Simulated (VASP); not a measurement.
Level of theory: LDA (Ceperley-Alder, Perdew-Zunger), VASP's LDA PAW potentials (set 64) (plane waves; VASP).

A VASP calculation is set up with these files.

**INCAR**
```
! general
SYSTEM  = CdI2
PREC    = Accurate
ENCUT   = 520
LREAL   = .False.
LASPH   = .True.

! electronic loop
EDIFF   = 1E-7
NELM    = 100
ALGO    = Normal
LMAXMIX = 4

! smearing
ISMEAR  = -5

! ions
ISIF    = 2

! output
LWAVE   = .False.
LCHARG  = .True.
LORBIT  = 11
NEDOS   = 601

! other
LEFG    = .True.
```

### POSCAR
```
CdI2
1
    2.0893981900    -3.6189440978     0.0000000000
    2.0893981900     3.6189440978    -0.0000000000
    0.0000000000    -0.0000000000     6.6959898957
Cd I
1 2
Direct
  0.0000000000   0.0000000000   0.0000000000
  0.3333330000   0.6666670000   0.2523038134
  0.6666670000   0.3333330000   0.7476961866
```

File KPOINTS:
```
K-points
0
G
7 7 4
0 0 0
```

POTCAR, in this order: Cd I (LDA.64 set). Program: vasp_std.

Q: What will the output report for the number of irreducible k-points (NKPTS), largest plane-wave count, number of space-group operations, FFT grid (NGX, NGY, NGZ)?

A: 
```
Item                                          Result
--------------------------------------  ------------
number of irreducible k-points (NKPTS)            28
largest plane-wave count                        2738
number of space-group operations                  12
FFT grid (NGX, NGY, NGZ)                32 × 32 × 50
```

The compound is CdI2 in the 1T layered structure. It was relaxed first, which changed the volume by -5 %.
